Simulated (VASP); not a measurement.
The input files of a VASP run:

INCAR:
```
SYSTEM = TlNiI3
PREC = Accurate
ENCUT = 400
EDIFF = 1E-6
NELM = 100
ALGO = Normal
LREAL = .FALSE.
LASPH = .TRUE.
ISMEAR = 0
SIGMA = 0.05
GGA = PE
LMAXMIX = 4
ISPIN = 2
MAGMOM = 0.0 2.0 0.0 0.0 0.0
LORBIT = 10
LWAVE = .FALSE.
LCHARG = .FALSE.
ISIF = 2
IBRION = 2
NSW = 40
EDIFFG = 0.01
```

**KPOINTS**
```
Automatic mesh
0
Gamma
3 3 3
0 0 0
```

**POSCAR**
```
TlNiI3
1
    5.3868010000     0.0000000000     0.0000000000
    0.0000000000     5.3868010000     0.0000000000
    0.0000000000     0.0000000000     5.3868010000
Tl Ni I
1 1 3
Direct
  0.0222766722   0.0092819467   0.0000000000
  0.5000000000   0.5000000000   0.5000000000
  0.0000000000   0.5000000000   0.5000000000
  0.5000000000   0.5000000000   0.0000000000
  0.5000000000   0.0000000000   0.5000000000
```

POTCAR, in this order: Tl_d Ni I (PBE.64 set). Program: vasp_std.

Task: One choice in this input is risky. Which, and does it do harm here?

Result: The risk: EDIFFG is positive. It makes VASP stop on the energy change between steps, not on the forces. Here it does almost no harm, since the forces are small from the start: the run (PBE GGA, plane waves, VASP's PBE PAW potentials (set 64)) stops after its first ionic step with a largest force of 0.011 eV/Å, just above the 0.01 eV/Å that EDIFFG = -0.01 would ask for. With that safe setting the energy is the same to within 0.1 meV, and the pressure is 0.58 instead of 0.60 GPa. Small forces don't mean a relaxed structure here: Tl starts off its ideal site at the corner and is pulled back only weakly, so both runs stop with Tl still off that site.
### OSZICAR
```
       N       E                     dE             d eps       ncg     rms          rms(c)
DAV:   1     0.260732956289E+03    0.26073E+03   -0.16452E+04  1080   0.119E+03
DAV:   2     0.836058613363E+01   -0.25237E+03   -0.24497E+03  1187   0.274E+02
DAV:   3    -0.134040531168E+02   -0.21765E+02   -0.21267E+02  1258   0.813E+01
DAV:   4    -0.141065054090E+02   -0.70245E+00   -0.69994E+00  1268   0.156E+01
DAV:   5    -0.141223491335E+02   -0.15844E-01   -0.15839E-01  1224   0.255E+00    0.122E+01
DAV:   6    -0.174944314950E+02   -0.33721E+01   -0.66047E+01  1394   0.703E+01    0.250E+01
DAV:   7    -0.134767407702E+02    0.40177E+01   -0.10662E+01  1351   0.501E+01    0.890E+00
DAV:   8    -0.135772264204E+02   -0.10049E+00   -0.25646E+00  1394   0.144E+01    0.362E+00
DAV:   9    -0.136325569741E+02   -0.55331E-01   -0.35107E-01  1514   0.542E+00    0.196E+00
DAV:  10    -0.136412672001E+02   -0.87102E-02   -0.27739E-02  1205   0.147E+00    0.117E+00
DAV:  11    -0.136436787252E+02   -0.24115E-02   -0.34077E-03  1313   0.570E-01    0.684E-01
DAV:  12    -0.136434123434E+02    0.26638E-03   -0.25973E-03  1262   0.674E-01    0.264E-01
DAV:  13    -0.136435452615E+02   -0.13292E-03   -0.14530E-03  1514   0.365E-01    0.658E-02
DAV:  14    -0.136435412166E+02    0.40449E-05   -0.20314E-04  1246   0.145E-01    0.530E-02
DAV:  15    -0.136435592154E+02   -0.17999E-04   -0.25167E-05  1340   0.531E-02    0.176E-02
DAV:  16    -0.136435628841E+02   -0.36687E-05   -0.64240E-06  1102   0.233E-02    0.856E-03
DAV:  17    -0.136435632456E+02   -0.36157E-06   -0.11002E-06   551   0.113E-02
   1 F= -.13643563E+02 E0= -.13641024E+02  d E =-.136436E+02  mag=    -0.0694
```

The structure was generated: TlNiI3 was put into the cubic-perovskite type (Pm-3m), which need not be its known phase, and Tl was then displaced. The cell was not relaxed at this level. Nickel's starting moment of 2 μB nearly vanishes in both runs, so the energies belong to this almost non-magnetic metallic state, which need not be the ground state.
